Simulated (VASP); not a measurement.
Consider the following.

```yaml
crystal:
  lattice:
    - [3.89326, 0.00000, 0.00000]
    - [0.00000, 3.89326, 0.00000]
    - [0.00000, 0.00000, 3.89326]
  atoms:
    - { symbol: Tl, position: [0.00000, 0.00000, 0.00000] }
    - { symbol: Cl, position: [0.50000, 0.50000, 0.50000] }
```

The numbers are results of PBE GGA, VASP's PBE PAW potentials (set 64) (plane waves; VASP), not measurements. Numerical set-up: 480 eV cut-off, 6×6×6 Γ-centred mesh, Gaussian smearing of 0.050 eV, potentials Tl_d Cl.

Unless said otherwise, spin-orbit coupling is left out, though it shifts the bands of the heavy elements here.

Each row applies one change to this cell, which was relaxed at other settings and keeps the small stress of the first row; at a fixed cut-off the stress holds a Pulay part, so it need not integrate to ΔE exactly. Stress is in GPa, positive when the cell is compressed; gaps are those on the k-mesh, and 0.00 means metallic.

```tsv
change	ΔE (meV/atom)	σxx	σyy	σzz	largest shear component, with its sign (GPa)	gap (eV)
none	0.0	0.05	0.05	0.05	0.00	2.19
biaxial strain of +3.0 % in the yz plane	[?]	[?]	[?]	[?]	[?]	[?]
uniaxial strain of -0.5 % along x	0.2	0.25	0.12	0.12	0.00	2.16
shear strain γ_xy = -1.5 %	0.1	0.06	0.06	0.06	0.08	2.19
uniaxial strain of +3.0 % along y	[?]	[?]	[?]	[?]	[?]	[?]
```

Question: Some entries are withheld; supply them.

Answer: 
- biaxial strain of +3.0 % in the yz plane, ΔE (meV/atom): 7.1
- biaxial strain of +3.0 % in the yz plane, σxx: -0.59
- biaxial strain of +3.0 % in the yz plane, σyy: -1.37
- biaxial strain of +3.0 % in the yz plane, σzz: -1.37
- biaxial strain of +3.0 % in the yz plane, largest shear component, with its sign (GPa): 0.00
- biaxial strain of +3.0 % in the yz plane, gap (eV): 2.19
- uniaxial strain of +3.0 % along y, ΔE (meV/atom): 2.6
- uniaxial strain of +3.0 % along y, σxx: -0.32
- uniaxial strain of +3.0 % along y, σyy: -1.10
- uniaxial strain of +3.0 % along y, σzz: -0.32
- uniaxial strain of +3.0 % along y, largest shear component, with its sign (GPa): 0.00
- uniaxial strain of +3.0 % along y, gap (eV): 2.16

Failed runs are left out, and for metals the shear rows, which the mesh's noise covers.

The compound is TlCl in the CsCl type structure.
